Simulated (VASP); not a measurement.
All values below come from LDA (Ceperley-Alder, Perdew-Zunger), VASP's LDA PAW potentials (set 64) (plane waves; VASP 6.6.1).

VASP ran on this input.

INCAR:
```
ALGO  =  Normal
EDIFF  =  1E-6
EDIFFG  =  -0.02
ENCUT  =  500
IBRION  =  2
ISIF  =  3
ISMEAR  =  1
LASPH  =  .TRUE.
LCHARG  =  .FALSE.
LMAXMIX  =  4
LREAL  =  .FALSE.
LWAVE  =  .FALSE.
NELM  =  100
NSW  =  40
PREC  =  Accurate
PSTRESS  =  100
SIGMA  =  0.1
SYSTEM  =  Bi
```

**POSCAR**
```
Bi
1.0
  3.7685547354  -2.1641331075  -0.0645400954
  3.7685547354   2.1641331075  -0.0645400954
  2.5866969730   0.0000000000   3.4926553469
Bi
2
Direct
  0.2440852847   0.2440852847   0.2440852848
  0.7559147153   0.7559147153   0.7559147152
```

KPOINTS:
```
Automatic mesh
0
Gamma
10 10 10
0 0 0
```

POTCAR, in this order: Bi_d (LDA.64 set). Program: vasp_std.

What VASP printed:

### OSZICAR
```
       N       E                     dE             d eps       ncg     rms          rms(c)
DAV:   1     0.294635179180E+03    0.29464E+03   -0.16656E+04  4416   0.198E+03
DAV:   2     0.147524819217E+02   -0.27988E+03   -0.27543E+03  4426   0.468E+02
DAV:   3    -0.807246898079E+01   -0.22825E+02   -0.22431E+02  5083   0.155E+02
DAV:   4    -0.886386379655E+01   -0.79139E+00   -0.78798E+00  5046   0.309E+01
DAV:   5    -0.890390200708E+01   -0.40038E-01   -0.40035E-01  5956   0.627E+00    0.116E+00
DAV:   6    -0.888478268381E+01    0.19119E-01   -0.23246E-02  5729   0.176E+00    0.652E-01
DAV:   7    -0.887522597944E+01    0.95567E-02   -0.11807E-02  5651   0.140E+00    0.105E-01
DAV:   8    -0.887507915377E+01    0.14683E-03   -0.95210E-04  4871   0.409E-01    0.181E-02
DAV:   9    -0.887508187802E+01   -0.27243E-05   -0.39333E-05  6470   0.551E-02    0.577E-03
DAV:  10    -0.887508138320E+01    0.49483E-06   -0.26912E-06  3905   0.192E-02
   1 F= -.52742089E+01 E0= -.52739462E+01  d E =-.527421E+01
```

OUTCAR:
```
------------------------ aborting loop because EDIFF is reached ----------------------------------------
  FORCE on cell =-STRESS in cart. coord.  units (eV):
  Direction    XX          YY          ZZ          XY          YZ          ZX
  --------------------------------------------------------------------------------------
  Total        3.5795323      3.6088426      3.6056093      0.0000000      0.0000000     -0.0097395
  in kB       99.4073611    100.2213372    100.1315461      0.0000000      0.0000000     -0.2704771
  external PRESSURE =      -0.0799185 kB  Pullay stress =     100.0000000 kB
  volume of cell :       57.69
      direct lattice vectors                 reciprocal lattice vectors
     3.768554735 -2.164133108 -0.064540095     0.131015107 -0.231039393 -0.097031154
     3.768554735  2.164133108 -0.064540095     0.131015107  0.231039393 -0.097031154
     2.586696973  0.000000000  3.492655347     0.004842005  0.000000000  0.282729071
 POSITION                                       TOTAL-FORCE (eV/Angst)
 -----------------------------------------------------------------------------------
      2.47107      0.00000      0.82100        -0.003364      0.000000     -0.001118
      7.65273      0.00000      2.54258         0.003364      0.000000      0.001118
 -----------------------------------------------------------------------------------
    total drift:                               -0.000000      0.000000     -0.000000
  FREE ENERGIE OF THE ION-ELECTRON SYSTEM (eV)
  ---------------------------------------------------
  free  energy   TOTEN  =        -8.8750813832 eV

  energy  without entropy=       -8.8742933409  energy(sigma->0) =       -8.87481870
  enthalpy is  TOTEN    =        -5.2742088822 eV   P V=        3.6008725010

 reached required accuracy - stopping structural energy minimisation
```
(Selected blocks of OUTCAR.)

The compound is Bi in the a7 structure. It was relaxed first under an external pressure of 10 GPa. Real bismuth is body-centred cubic at this pressure, so the A7 cell here is a hypothetical one that the relaxation, started from A7, stays in. Spin–orbit coupling, which is strong in Bi, is left out.
